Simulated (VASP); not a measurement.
Input:

```
Hf
1.0
    5.05843     0.00000     0.00000
    0.00000     3.20090     0.00000
    0.00000     0.00000    26.13946
Hf
8
Direct
  0.25000   0.50000   0.35860
  0.75000   0.00000   0.32325
  0.25000   0.00000   0.46465
  0.75000   0.50000   0.42930
  0.25000   0.50000   0.57070
  0.75000   0.00000   0.53535
  0.25000   0.00000   0.67675
  0.75000   0.50000   0.64140
```

Level of theory: PBE GGA, VASP's PBE PAW potentials (set 64) (plane waves; VASP). Settings: PREC = Normal, EDIFF = 1E-5, 400 eV cut-off, 6×9×1 Γ-centred mesh, first-order Methfessel-Paxton smearing of 0.10 eV, potentials Hf_pv.

Problem. The ions are relaxed. What does this cell relax into?

Solution. 
```
Hf
1.0
    5.05843     0.00000     0.00000
    0.00000     3.20090     0.00000
    0.00000     0.00000    26.13946
Hf
8
Direct
  0.25000   0.50000   0.36044
  0.75000   0.00000   0.32750
  0.25000   0.00000   0.46506
  0.75000   0.50000   0.42872
  0.25000   0.50000   0.57128
  0.75000   0.00000   0.53494
  0.25000   0.00000   0.67250
  0.75000   0.50000   0.63956
```

Problem. How much energy does the relaxation gain?

Solution. The energy (σ→0) changes by -7.6 meV/atom, in 12 ionic steps.

The cell is a thin slab with vacuum, built from Hf (hcp): (100) face.
